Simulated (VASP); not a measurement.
These are PBE GGA, VASP's PBE PAW potentials (set 64) (plane waves; VASP 6.6.1) values and carry that method's errors.

The input files of a VASP run:

### KPOINTS
```
Automatic mesh
0
Gamma
3 3 1
0 0 0
```

INCAR:
```
ALGO=Normal
DIPOL=0.5 0.5 0.5
EDIFF=1E-5
EDIFFG=-0.03
ENCUT=400
GGA=PE
IBRION=2
IDIPOL=3
ISIF=2
ISMEAR=0
LASPH=.TRUE.
LCHARG=.FALSE.
LDIPOL=.TRUE.
LMAXMIX=4
LREAL=Auto
LWAVE=.TRUE.
NELM=100
NELMIN=4
NSW=50
PREC=Normal
SIGMA=0.05
SYSTEM=CdS(110) slab
```

### POSCAR
```
CdS(110) slab
1
    7.2835432445     0.0000000000     0.0000000000
    0.0000000000     6.8297415971     0.0000000000
    0.0000000000     0.0000000000    25.7489615710
Cd S
10 10
Direct
  0.1666670000   0.0000000000   0.3366860000
  0.8333330000   0.5000000000   0.3366860000
  0.6666670000   0.0000000000   0.4183430000
  0.3333330000   0.5000000000   0.4183430000
  0.1666670000   0.0000000000   0.5000000000
  0.8333330000   0.5000000000   0.5000000000
  0.6666670000   0.0000000000   0.5816570000
  0.3333330000   0.5000000000   0.5816570000
  0.1666670000   0.0000000000   0.6633140000
  0.8333330000   0.5000000000   0.6633140000
  0.1666670000   0.3770000000   0.3366860000
  0.8333330000   0.8770000000   0.3366860000
  0.6666670000   0.3770000000   0.4183430000
  0.3333330000   0.8770000000   0.4183430000
  0.1666670000   0.3770000000   0.5000000000
  0.8333330000   0.8770000000   0.5000000000
  0.6666670000   0.3770000000   0.5816570000
  0.3333330000   0.8770000000   0.5816570000
  0.1666670000   0.3770000000   0.6633140000
  0.8333330000   0.8770000000   0.6633140000
```

POTCAR, in this order: Cd S (PBE.64 set). Program: vasp_std.

The resulting files:

**OSZICAR**
```
...
DAV:   5    -0.594294687929E+02   -0.21678E-04   -0.15766E-04   888   0.420E-02    0.306E-02
DAV:   6    -0.594294714829E+02   -0.26900E-05   -0.47650E-06   548   0.842E-03
  10 F= -.59429471E+02 E0= -.59429471E+02  d E =-.244967E-01
       N       E                     dE             d eps       ncg     rms          rms(c)
DAV:   1    -0.594318526685E+02   -0.23839E-02   -0.15675E+01   864   0.115E+01    0.786E-01
DAV:   2    -0.594442773689E+02   -0.12425E-01   -0.14016E-01   984   0.117E+00    0.311E-01
DAV:   3    -0.594440173273E+02    0.26004E-03   -0.18874E-03   980   0.153E-01    0.230E-01
DAV:   4    -0.594438308900E+02    0.18644E-03   -0.80967E-04   972   0.729E-02    0.103E-01
DAV:   5    -0.594438509755E+02   -0.20086E-04   -0.17659E-04   936   0.336E-02    0.211E-02
DAV:   6    -0.594438537038E+02   -0.27283E-05   -0.71973E-06   560   0.995E-03
  11 F= -.59443854E+02 E0= -.59443854E+02  d E =-.143822E-01
       N       E                     dE             d eps       ncg     rms          rms(c)
DAV:   1    -0.593561187327E+02    0.87732E-01   -0.13206E+02   864   0.335E+01    0.247E+00
DAV:   2    -0.594649239487E+02   -0.10881E+00   -0.12179E+00   984   0.365E+00    0.943E-01
DAV:   3    -0.594626816508E+02    0.22423E-02   -0.16338E-02   984   0.488E-01    0.696E-01
DAV:   4    -0.594611707212E+02    0.15109E-02   -0.42203E-03   984   0.165E-01    0.383E-01
DAV:   5    -0.594611595747E+02    0.11146E-04   -0.17614E-03  1024   0.114E-01    0.614E-02
DAV:   6    -0.594611768577E+02   -0.17283E-04   -0.13215E-04   916   0.353E-02    0.520E-02
DAV:   7    -0.594611820616E+02   -0.52039E-05   -0.16554E-05   660   0.141E-02
  12 F= -.59461182E+02 E0= -.59461182E+02  d E =-.317106E-01
       N       E                     dE             d eps       ncg     rms          rms(c)
DAV:   1    -0.594388929236E+02    0.22284E-01   -0.30087E+01   864   0.161E+01    0.144E+00
DAV:   2    -0.594709775312E+02   -0.32085E-01   -0.35913E-01   976   0.181E+00    0.537E-01
DAV:   3    -0.594702025646E+02    0.77497E-03   -0.49560E-03   992   0.247E-01    0.406E-01
DAV:   4    -0.594696710829E+02    0.53148E-03   -0.27587E-03   992   0.151E-01    0.167E-01
DAV:   5    -0.594697414375E+02   -0.70355E-04   -0.61318E-04   936   0.869E-02    0.362E-02
DAV:   6    -0.594697455582E+02   -0.41207E-05   -0.14164E-05   652   0.136E-02
  13 F= -.59469746E+02 E0= -.59469746E+02  d E =-.856350E-02
       N       E                     dE             d eps       ncg     rms          rms(c)
DAV:   1    -0.594695129174E+02    0.22852E-03   -0.22020E-01   872   0.137E+00    0.129E-01
DAV:   2    -0.594697588870E+02   -0.24597E-03   -0.27650E-03   976   0.155E-01    0.424E-02
DAV:   3    -0.594697544684E+02    0.44187E-05   -0.36792E-05   832   0.210E-02    0.319E-02
DAV:   4    -0.594697540259E+02    0.44251E-06   -0.23192E-05   688   0.141E-02
  14 F= -.59469754E+02 E0= -.59469754E+02  d E =-.857196E-02
       N       E                     dE             d eps       ncg     rms          rms(c)
DAV:   1    -0.594697260516E+02    0.28417E-04   -0.43884E-02   876   0.612E-01    0.511E-02
DAV:   2    -0.594697729795E+02   -0.46928E-04   -0.51494E-04   968   0.676E-02    0.211E-02
DAV:   3    -0.594697720313E+02    0.94820E-06   -0.60743E-06   544   0.900E-03    0.153E-02
DAV:   4    -0.594697719489E+02    0.82393E-07   -0.65370E-06   544   0.787E-03
  15 F= -.59469772E+02 E0= -.59469772E+02  d E =-.858989E-02
       N       E                     dE             d eps       ncg     rms          rms(c)
DAV:   1    -0.594686253653E+02    0.11467E-02   -0.30908E+00   864   0.520E+00    0.538E-01
DAV:   2    -0.594724286889E+02   -0.38033E-02   -0.43102E-02   968   0.618E-01    0.206E-01
DAV:   3    -0.594722967167E+02    0.13197E-03   -0.67820E-04   976   0.951E-02    0.156E-01
DAV:   4    -0.594722131578E+02    0.83559E-04   -0.42374E-04   996   0.862E-02    0.607E-02
DAV:   5    -0.594722257664E+02   -0.12609E-04   -0.12858E-04   924   0.439E-02    0.178E-02
DAV:   6    -0.594722243652E+02    0.14012E-05   -0.32535E-06   544   0.629E-03
  16 F= -.59472224E+02 E0= -.59472224E+02  d E =-.245242E-02
       N       E                     dE             d eps       ncg     rms          rms(c)
DAV:   1    -0.594718748512E+02    0.35092E-03   -0.53258E-01   864   0.216E+00    0.228E-01
DAV:   2    -0.594725390046E+02   -0.66415E-03   -0.75329E-03   968   0.258E-01    0.854E-02
DAV:   3    -0.594725154820E+02    0.23523E-04   -0.11828E-04   968   0.398E-02    0.649E-02
DAV:   4    -0.594725010797E+02    0.14402E-04   -0.73367E-05   824   0.363E-02    0.251E-02
DAV:   5    -0.594725035349E+02   -0.24552E-05   -0.22874E-05   616   0.197E-02
  17 F= -.59472504E+02 E0= -.59472504E+02  d E =-.273159E-02
       N       E                     dE             d eps       ncg     rms          rms(c)
DAV:   1    -0.594716463137E+02    0.85477E-03   -0.31352E+00   864   0.514E+00    0.373E-01
DAV:   2    -0.594742395642E+02   -0.25933E-02   -0.29387E-02   960   0.527E-01    0.158E-01
DAV:   3    -0.594741539649E+02    0.85599E-04   -0.42118E-04   984   0.712E-02    0.117E-01
DAV:   4    -0.594740988338E+02    0.55131E-04   -0.21150E-04   992   0.430E-02    0.534E-02
DAV:   5    -0.594741039962E+02   -0.51623E-05   -0.57267E-05   808   0.207E-02
  18 F= -.59474104E+02 E0= -.59474104E+02  d E =-.160046E-02
       N       E                     dE             d eps       ncg     rms          rms(c)
DAV:   1    -0.594700988853E+02    0.39999E-02   -0.61541E+00   864   0.720E+00    0.526E-01
DAV:   2    -0.594752038076E+02   -0.51049E-02   -0.57966E-02   960   0.740E-01    0.221E-01
DAV:   3    -0.594750360951E+02    0.16771E-03   -0.82690E-04   984   0.100E-01    0.164E-01
DAV:   4    -0.594749266847E+02    0.10941E-03   -0.41298E-04   992   0.607E-02    0.746E-02
DAV:   5    -0.594749361201E+02   -0.94354E-05   -0.11490E-04   956   0.294E-02    0.200E-02
DAV:   6    -0.594749348212E+02    0.12989E-05   -0.85994E-06   524   0.878E-03
  19 F= -.59474935E+02 E0= -.59474935E+02  d E =-.243129E-02
       N       E                     dE             d eps       ncg     rms          rms(c)
DAV:   1    -0.594745327086E+02    0.40341E-03   -0.15082E+00   864   0.359E+00    0.254E-01
DAV:   2    -0.594758828115E+02   -0.13501E-02   -0.15019E-02   984   0.374E-01    0.120E-01
DAV:   3    -0.594758367602E+02    0.46051E-04   -0.18769E-04   992   0.480E-02    0.910E-02
DAV:   4    -0.594758101734E+02    0.26587E-04   -0.16079E-04   936   0.328E-02    0.378E-02
DAV:   5    -0.594758139565E+02   -0.37832E-05   -0.29125E-05   760   0.155E-02
  20 F= -.59475814E+02 E0= -.59475814E+02  d E =-.879135E-03
       N       E                     dE             d eps       ncg     rms          rms(c)
DAV:   1    -0.594727895019E+02    0.30207E-02   -0.41761E+00   864   0.597E+00    0.420E-01
DAV:   2    -0.594764970586E+02   -0.37076E-02   -0.41412E-02   984   0.622E-01    0.198E-01
DAV:   3    -0.594763694004E+02    0.12766E-03   -0.51943E-04   984   0.800E-02    0.150E-01
DAV:   4    -0.594762925370E+02    0.76863E-04   -0.43658E-04   944   0.542E-02    0.621E-02
DAV:   5    -0.594763019543E+02   -0.94174E-05   -0.78521E-05   792   0.252E-02
  21 F= -.59476302E+02 E0= -.59476302E+02  d E =-.136713E-02
       N       E                     dE             d eps       ncg     rms          rms(c)
DAV:   1    -0.594765575161E+02   -0.26498E-03   -0.40003E-01   864   0.185E+00    0.143E-01
DAV:   2    -0.594768186479E+02   -0.26113E-03   -0.31853E-03   984   0.182E-01    0.476E-02
DAV:   3    -0.594768120114E+02    0.66365E-05   -0.66372E-05   992   0.296E-02    0.317E-02
DAV:   4    -0.594768058664E+02    0.61450E-05   -0.10974E-05   636   0.198E-02
  22 F= -.59476806E+02 E0= -.59476806E+02  d E =-.503912E-03
```

OUTCAR:
```
------------------------ aborting loop because EDIFF is reached ----------------------------------------
  FORCE on cell =-STRESS in cart. coord.  units (eV):
  Direction    XX          YY          ZZ          XY          YZ          ZX
  --------------------------------------------------------------------------------------
  Total       -1.9158166     -1.2504342     -1.2381986      0.0000000      0.0000000      0.0000000
  in kB       -2.3963917     -1.5641008     -1.5487959      0.0000000      0.0000000      0.0000000
  external PRESSURE =      -1.8364295 kB  Pullay stress =       0.0000000 kB
  volume of cell :     1280.87
      direct lattice vectors                 reciprocal lattice vectors
     7.283543244  0.000000000  0.000000000     0.137295814  0.000000000  0.000000000
     0.000000000  6.829741597  0.000000000     0.000000000  0.146418424  0.000000000
     0.000000000  0.000000000 25.748961571     0.000000000  0.000000000  0.038836518
 POSITION                                       TOTAL-FORCE (eV/Angst)
 -----------------------------------------------------------------------------------
      0.83145      0.21510      9.11347        -0.013027      0.005698      0.004608
      6.45209      3.62997      9.11347         0.013027      0.005698      0.004608
      4.85821      6.74840     10.70836        -0.007293     -0.003478     -0.014706
      2.42533      3.33353     10.70836         0.007293     -0.003478     -0.014706
      1.20550      6.75658     12.87448         0.014521      0.002392      0.000000
      6.07804      3.34170     12.87448        -0.014521      0.002392      0.000000
      4.85821      6.74840     15.04060        -0.007293     -0.003478      0.014706
      2.42533      3.33353     15.04060         0.007293     -0.003478      0.014706
      0.83145      0.21510     16.63550        -0.013027      0.005698     -0.004608
      6.45209      3.62997     16.63550         0.013027      0.005698     -0.004608
      1.33207      2.56858      8.54205        -0.002464     -0.008761     -0.000601
      5.95148      5.98345      8.54205         0.002464     -0.008761     -0.000601
      4.87428      2.51345     10.76441        -0.000091      0.002275     -0.009198
      2.40927      5.92832     10.76441         0.000091      0.002275     -0.009198
      1.24336      2.51563     12.87448        -0.001144      0.006140      0.000000
      6.04018      5.93050     12.87448         0.001144      0.006140      0.000000
      4.87428      2.51345     14.98456        -0.000091      0.002275      0.009198
      2.40927      5.92832     14.98456         0.000091      0.002275      0.009198
      1.33207      2.56858     17.20691        -0.002464     -0.008761      0.000601
      5.95148      5.98345     17.20691         0.002464     -0.008761      0.000601
 -----------------------------------------------------------------------------------
    total drift:                                0.000000     -0.064867      0.000004
  FREE ENERGIE OF THE ION-ELECTRON SYSTEM (eV)
  ---------------------------------------------------
  free  energy   TOTEN  =       -59.4768058664 eV

  energy  without entropy=      -59.4768058664  energy(sigma->0) =      -59.47680587

 reached required accuracy - stopping structural energy minimisation
```
(Selected blocks of OUTCAR.)

CONTCAR:
```
CdS(110) slab
   1.00000000000000
     7.2835432444999997    0.0000000000000000    0.0000000000000000
     0.0000000000000000    6.8297415971000000    0.0000000000000000
     0.0000000000000000    0.0000000000000000   25.7489615709999988
  Cd              S
    10    10
Direct
     0.1141544057493730    0.0314945475139448    0.3539352513302097
     0.8858455942506269    0.5314945475139449    0.3539352513302097
     0.6670123028353383    0.9880907910683512    0.4158755633105019
     0.3329876971646616    0.4880907910683511    0.4158755633105019
     0.1655106261577649    0.9892871260012349    0.5000000000000000
     0.8344893738422352    0.4892871260012346    0.5000000000000000
     0.6670123028353383    0.9880907910683512    0.5841244366894981
     0.3329876971646616    0.4880907910683511    0.5841244366894981
     0.1141544057493730    0.0314945475139448    0.6460647486697901
     0.8858455942506269    0.5314945475139449    0.6460647486697901
     0.1828871717914883    0.3760878932418531    0.3317434997314846
     0.8171128282085119    0.8760878932418532    0.3317434997314846
     0.6692178576459789    0.3680159835959113    0.4180520535462923
     0.3307821423540209    0.8680159835959113    0.4180520535462923
     0.1707082665961928    0.3683344431586569    0.5000000000000000
     0.8292917334038072    0.8683344431586569    0.5000000000000000
     0.6692178576459789    0.3680159835959113    0.5819479464537075
     0.3307821423540209    0.8680159835959113    0.5819479464537075
     0.1828871717914883    0.3760878932418531    0.6682565002685154
     0.8171128282085119    0.8760878932418533    0.6682565002685154
```

**OUTCAR**
```
 val. band max:       -3.2690875704   @ k =   0.0000   0.0000   0.0000

 cond. band min:      -1.5616794384   @ k =   0.0000   0.0000   0.0000


 Fermi energy:        -2.9901995353

 k-point     1 :       0.0000    0.0000    0.0000
  band No.  band energies     occupation
      1     -15.1561      2.00000
      2     -14.9971      2.00000
      3     -14.8712      2.00000
      4     -14.8106      2.00000
      5     -14.7401      2.00000
      6     -14.7220      2.00000
      7     -14.6383      2.00000
      8     -14.6329      2.00000
      9     -14.5011      2.00000
     10     -14.4933      2.00000
     11     -10.7627      2.00000
     12     -10.7499      2.00000
     13     -10.7399      2.00000
     14     -10.7395      2.00000
     15     -10.7004      2.00000
     16     -10.6964      2.00000
     17     -10.6615      2.00000
     18     -10.6577      2.00000
     19     -10.6440      2.00000
     20     -10.6164      2.00000
     21     -10.6086      2.00000
     22     -10.5968      2.00000
     23     -10.5957      2.00000
     24     -10.5755      2.00000
     25     -10.5673      2.00000
     26     -10.5556      2.00000
     27     -10.5273      2.00000
     28     -10.5077      2.00000
     29     -10.4877      2.00000
     30     -10.4838      2.00000
     31     -10.4771      2.00000
     32     -10.4636      2.00000
     33     -10.4636      2.00000
     34     -10.4623      2.00000
     35     -10.4489      2.00000
     36     -10.4171      2.00000
     37     -10.4032      2.00000
     38     -10.3932      2.00000
     39     -10.3795      2.00000
     40     -10.3566      2.00000
     41     -10.3547      2.00000
     42     -10.3502      2.00000
     43     -10.3371      2.00000
     44     -10.3248      2.00000
     45     -10.3142      2.00000
     46     -10.2923      2.00000
     47     -10.2877      2.00000
     48     -10.2613      2.00000
     49     -10.2508      2.00000
     50     -10.2442      2.00000
     51     -10.2438      2.00000
...
```

The cell is a thin slab with vacuum, built from CdS (wurtzite): (110) face.
